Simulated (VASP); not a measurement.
# C in VASP: single point with PBE

Aim: the single point of C with PBE.

Program: VASP 6.6.1. These are calculated values, not measurements. Logs are shortened: lines on timing, memory, paths and dates and some standing lists are left out, and cuts for length are marked.

### 1 The cell of the first run

The cell holds a slab with vacuum, 6 atoms: a = 2.526 Å, b = 2.526 Å, c = 30.416 Å, α = 90.00°, β = 90.00°, γ = 120.00°.

### 2 Single point, PBE

File INCAR:

```
  ALGO = Normal
  DIPOL = 0.5 0.5 0.500
  EDIFF = 1E-6
  ENCUT = 520
  GGA = PE
  GGA_COMPAT = F
  IDIPOL = 3
  ISIF = 2
  ISMEAR = 0
  LASPH = T
  LCHARG = F
  LDIPOL = T
  LREAL = F
  LWAVE = F
  NBANDS = 21
  NELM = 120
  NELMDL = -8
  PREC = Accurate
  SIGMA = 0.03
```

File KPOINTS:

```
k-points
0
Gamma
  12 12 1
```

File POSCAR:

```
C
1.0
    2.5255209870      0.0000000290      0.0000000000
   -1.2627605186      2.1871653180      0.0000000000
    0.0000000000      0.0000000000     30.4157973676
C
6
Direct
    1.0000000000      0.0000000000      0.3616541716
    0.6666666667      0.3333333333      0.3616573050
    0.6666666667      0.3333333333      0.4999972862
    0.3333333333      0.6666666667      0.5000016481
    0.3333333333      0.6666666667      0.6383429722
    0.0000000000      0.0000000000      0.6383458284
```

Potentials or basis: VASP PAW PBE potentials, release 64 (C).

Launch:

```
cat potpaw_PBE.64/C/POTCAR > POTCAR
mpirun -np 1 vasp_std > vasp.out
```

OUTCAR:

```text
EDIFF = 1E-6
   ENCUT = 520
   GGA = PE
   ISIF = 2
   ISMEAR = 0
   LASPH = T
   LREAL = F
   NELM = 120
   NELMDL = -8
   PREC = Accurate

 ion  position               nearest neighbor table
   1  0.000  0.000  0.362-   2 1.46   2 1.46   2 1.46
   2  0.667  0.333  0.362-   1 1.46   1 1.46   1 1.46
   3  0.667  0.333  0.500-   4 1.46   4 1.46   4 1.46
   4  0.333  0.667  0.500-   3 1.46   3 1.46   3 1.46
   5  0.333  0.667  0.638-   6 1.46   6 1.46   6 1.46
   6  0.000  0.000  0.638-   5 1.46   5 1.46   5 1.46

  LATTYP: Found a hexagonal cell.
 ALAT       =     2.5255209870
 C/A-ratio  =    12.0433754161

  Lattice vectors:

 A1 = (   2.5255209870,   0.0000000290,   0.0000000000)
 A2 = (  -1.2627605186,   2.1871653180,   0.0000000000)
 A3 = (   0.0000000000,   0.0000000000,  30.4157973676)

Analysis of symmetry for initial positions (statically):
=====================================================================
 Subroutine PRICEL returns:
 Original cell was already a primitive cell.

 Routine SETGRP: Setting up the symmetry group for a
 hexagonal supercell.

 Subroutine GETGRP returns: Found 12 space group operations
 (whereof 12 operations were pure point group operations)
 out of a pool of 24 trial point group operations.

The static configuration has the point symmetry D_3d.

Analysis of symmetry for dynamics (positions and initial velocities):
=====================================================================
 Subroutine PRICEL returns:
 Original cell was already a primitive cell.

 Routine SETGRP: Setting up the symmetry group for a
 hexagonal supercell.

 Subroutine GETGRP returns: Found 12 space group operations
 (whereof 12 operations were pure point group operations)
 out of a pool of 24 trial point group operations.

The dynamic configuration has the point symmetry D_3d.

 Subroutine INISYM returns: Found 12 space group operations
 (whereof 12 operations are pure point group operations),
 and found     1 'primitive' translations

----------------------------------------------------------------------------------------

                                     Primitive cell

  volume of cell :     168.0087

  direct lattice vectors                    reciprocal lattice vectors
     2.525520987  0.000000029  0.000000000     0.395957903  0.228606408  0.000000000
    -1.262760519  2.187165318  0.000000000    -0.000000005  0.457212807  0.000000000
     0.000000000  0.000000000 30.415797368     0.000000000  0.000000000  0.032877652

  length of vectors
     2.525520987  2.525520987 30.415797368     0.457212807  0.457212807  0.032877652

  position of ions in fractional coordinates (direct lattice)
     0.000000000  0.000000000  0.361654172
     0.666666667  0.333333333  0.361657305
     0.666666667  0.333333333  0.499997286
     0.333333333  0.666666667  0.500001648
     0.333333333  0.666666667  0.638342972
     0.000000000  0.000000000  0.638345828

  ion indices of the primitive-cell ions
   primitive index   ion index
                 1           1
                 2           2
                 3           3
                 4           4
                 5           5
                 6           6

----------------------------------------------------------------------------------------

 KPOINTS: k-points

Automatic generation of k-mesh.
 Grid dimensions read from file:
 generate k-points for:   12   12    1

 Generating k-lattice:

  Cartesian coordinates                     Fractional coordinates (reciprocal lattice)
     0.032996492  0.019050534  0.000000000     0.083333333  0.000000000  0.000000000
    -0.000000000  0.038101067  0.000000000     0.000000000  0.083333333  0.000000000
     0.000000000  0.000000000  0.032877652     0.000000000  0.000000000  1.000000000

  Length of vectors
     0.038101067  0.038101067  0.032877652

  Shift w.r.t. Gamma in fractional coordinates (k-lattice)
     0.000000000  0.000000000  0.000000000

 Subroutine IBZKPT returns following result:
 ===========================================

 Found     19 irreducible k-points:

 Following reciprocal coordinates:
            Coordinates               Weight
  0.000000  0.000000  0.000000      1.000000
  0.083333  0.000000  0.000000      6.000000
  0.166667  0.000000  0.000000      6.000000
  0.250000  0.000000  0.000000      6.000000
  0.333333  0.000000  0.000000      6.000000
  0.416667 -0.000000  0.000000      6.000000
[... 11 lines left out ...]
  0.333333  0.250000  0.000000     12.000000
  0.333333  0.333333  0.000000      2.000000
   k-points           NKPTS =     19   k-points in BZ     NKDIM =     19   number of bands    NBANDS=     21
   number of dos      NEDOS =    301   number of ions     NIONS =      6
   total plane-waves  NPLWV =  96000
   dimension x,y,z NGX =    20 NGY =   20 NGZ =  240
   dimension x,y,z NGXF=    40 NGYF=   40 NGZF=  480
   ions per type =               6
   NGX,Y,Z   is equivalent  to a cutoff of  13.17, 13.17, 13.12 a.u.
   NGXF,Y,Z  is equivalent  to a cutoff of  26.33, 26.33, 26.24 a.u.
 SYSTEM =  unknown system
   PREC   = accura    normal or accurate (medium, high low for compatibility)
   ISTART =      0    job   : 0-new  1-cont  2-samecut
   ICHARG =      2    charge: 1-file 2-atom 10-const
   ISPIN  =      1    spin polarized calculation?
   LNONCOLLINEAR =      F non collinear calculations
   LSORBIT =      F    spin-orbit coupling
   LASPH  =      T    aspherical Exc in radial PAW
   ENCUT  =  520.0 eV  38.22 Ry    6.18 a.u.   4.70  4.70 56.55*2*pi/ulx,y,z
   NELM   =    120;   NELMIN=  2; NELMDL= -8     # of ELM steps
   EDIFF  = 0.1E-05   stopping-criterion for ELM
   LREAL  =      F    real-space projection
   EDIFFG = 0.1E-04   stopping-criterion for IOM
   NSW    =      0    number of steps for IOM
   IBRION =     -1    ionic relax: 0-MD 1-quasi-New 2-CG
   NFREE  =      0    steps in history (QN), initial steepest desc. (CG)
   ISIF   =      2    stress and relaxation
   ISYM   =      2    0-nonsym 1-usesym 2-fastsym
   POTIM  = 0.5000    time-step for ionic-motion
   TEBEG  =    0.0;   TEEND  =   0.0 temperature during run
   PSTRESS=    0.0 pullay stress
   NELECT =      24.0000    total number of electrons
   NUPDOWN=      -1.0000    fix difference up-down
   EMIN   =  10.00;   EMAX   =-10.00  energy-range for DOS
   EFERMI =   0.00;   METHOD = LEGACY
   ISMEAR =     0;   SIGMA  =   0.03  broadening in eV -4-tet -1-fermi 0-gaus
   EFERMI_NEDOS =   21; number of points for ismear=-14 and -15
   IALGO  =     38    algorithm
   IMIX   =      4    mixing-type and parameters
     AMIX     =   0.40;   BMIX     =  1.00
     AMIX_MAG =   1.60;   BMIX_MAG =  1.00
  volume/ion in A,a.u.               =      28.00       188.96
  Fermi-wavevector in a.u.,A,eV,Ry     =   0.855792  1.617211  9.964623  0.732379
  Thomas-Fermi vector in A             =   1.972595
   LORBIT       =      0    0 simple, 1 ext, 2 COOP (PROOUT), +10 PAW based schemes
   GGA     = PE    functional components
   LHFCALC =     F    Hartree Fock is set to
   AEXX    =    0.0000 exact exchange contribution
   IVDW    =     0    specifies the selected vdW correction
   LEPSILON=     F    determine dielectric tensor
   LRPA    =     F    only Hartree local field effects (RPA)
 non-spin polarized calculation
 Gauss-broadening in eV      SIGMA  =   0.03
  energy-cutoff  :      520.00
  volume of cell :      168.01
 maximum number of plane-waves:      4577
 NGX is ok and might be reduce to    20
   NGX =  9   NGY =  9   NGZ =113

 dipolmoment           0.000000      0.000000     -0.000000 electrons x Angstroem

 number of electron      24.0000001 magnetization

 dipolmoment           0.000000      0.000000      0.000094 electrons x Angstroem

 Free energy of the ion-electron system (eV)
  ---------------------------------------------------
  ext. energy  EPLUGINS =         0.00000000
  ---------------------------------------------------
  free energy    TOTEN  =       -55.13519158 eV

  energy without entropy =      -55.13472181  energy(sigma->0) =      -55.13495669

 E-fermi :  -1.5585     XC(G=0):  -3.8345

 val. band max:       -1.5603938619   @ k =   0.3333   0.3333   0.0000
 cond. band min:      -1.5566857783   @ k =   0.3333   0.3333   0.0000
 fundamental gap:      0.0037080836
 Fermi energy:        -1.5585392604

 k-point     1 :       0.0000    0.0000    0.0000
  band No.  band energies     occupation
      1     -20.5265      2.00000
      2     -20.5118      2.00000
      3     -20.4958      2.00000
      4      -8.8952      2.00000
      5      -8.7068      2.00000
      6      -8.5074      2.00000
[... 13 lines left out ...]
     20       5.3938      0.00000
     21       6.2204      0.00000

 k-point     2 :       0.0833    0.0000    0.0000
  band No.  band energies     occupation
      1     -20.3691      2.00000
      2     -20.3546      2.00000
      3     -20.3388      2.00000
      4      -8.7090      2.00000
      5      -8.5222      2.00000
      6      -8.3246      2.00000
[... 13 lines left out ...]
     20       5.6031      0.00000
     21       6.3249      0.00000

 k-point     3 :       0.1667    0.0000    0.0000
  band No.  band energies     occupation
      1     -19.8988      2.00000
      2     -19.8849      2.00000
      3     -19.8697      2.00000
      4      -8.1551      2.00000
      5      -7.9734      2.00000
      6      -7.7815      2.00000
[... 13 lines left out ...]
     20       6.1956      0.00000
     21       6.2111      0.00000
[... 337 lines left out ...]
 k-point    18 :       0.3333    0.2500    0.0000
  band No.  band energies     occupation
      1     -15.0947      2.00000
      2     -15.0870      2.00000
      3     -15.0781      2.00000
      4     -13.2656      2.00000
      5     -13.2607      2.00000
      6     -13.2548      2.00000
[... 13 lines left out ...]
     20       9.6907      0.00000
     21       9.8566      0.00000

 k-point    19 :       0.3333    0.3333    0.0000
  band No.  band energies     occupation
      1     -13.9504      2.00000
      2     -13.9484      2.00000
      3     -13.9458      2.00000
      4     -13.9422      2.00000
      5     -13.9383      2.00000
      6     -13.9367      2.00000
[... 13 lines left out ...]
     20      10.5269      0.00000
     21      10.6055      0.00000

------------------------ aborting loop because EDIFF is reached ----------------------------------------

 vacuum level on the upper side and lower side of the slab       (xc-potential included)        -0.168        -0.171

  FORCE on cell =-STRESS in cart. coord.  units (eV):
  Direction    XX          YY          ZZ          XY          YZ          ZX
  --------------------------------------------------------------------------------------
  -------------------------------------------------------------------------------------
  Total       -8.9193894     -8.9193894     -0.0273548     -0.0000000      0.0000000     -0.0000000
  in kB      -85.0577527    -85.0577527     -0.2608625     -0.0000000      0.0000000     -0.0000000
  external PRESSURE =     -56.7921226 kB  Pullay stress =       0.0000000 kB

 VOLUME and BASIS-vectors are now :
 -----------------------------------------------------------------------------
  energy-cutoff  :      520.00
  volume of cell :      168.01
      direct lattice vectors                 reciprocal lattice vectors
     2.525520987  0.000000029  0.000000000     0.395957903  0.228606408  0.000000000
    -1.262760519  2.187165318  0.000000000    -0.000000005  0.457212807  0.000000000
     0.000000000  0.000000000 30.415797368     0.000000000  0.000000000  0.032877652

 POSITION                                       TOTAL-FORCE (eV/Angst)
 -----------------------------------------------------------------------------------
      0.00000      0.00000     11.00000         0.000000     -0.000000     -0.001272
      1.26276      0.72906     11.00010        -0.000000      0.000000      0.001119
      1.26276      0.72906     15.20782         0.000000     -0.000000     -0.003162
     -0.00000      1.45811     15.20795         0.000000     -0.000000      0.003162
     -0.00000      1.45811     19.41571         0.000000      0.000000     -0.001119
      0.00000      0.00000     19.41580        -0.000000      0.000000      0.001272
 -----------------------------------------------------------------------------------
    total drift:                                0.000000      0.000000      0.020473

  FREE ENERGIE OF THE ION-ELECTRON SYSTEM (eV)
  ---------------------------------------------------
  free  energy   TOTEN  =       -55.1351915756 eV

  energy  without entropy=      -55.1347218126  energy(sigma->0) =      -55.13495669

 vacuum level on the upper side and lower side of the slab         2.701         2.698
```

It took 4.6 min on 1 thread of Intel Xeon (Emerald Rapids), shared host; peak memory 0.3 GiB.

Results:

- Free energy: -55.1352 eV
- Largest force: 0.003 eV/Å
- Band gap on the k mesh: zero (filled and empty bands touch)

Forces on the atoms (eV/Å):
```
C    0.000  0.000 -0.001
C    0.000  0.000  0.001
C    0.000  0.000 -0.003
C    0.000  0.000  0.003
C    0.000  0.000 -0.001
C    0.000  0.000  0.001
```
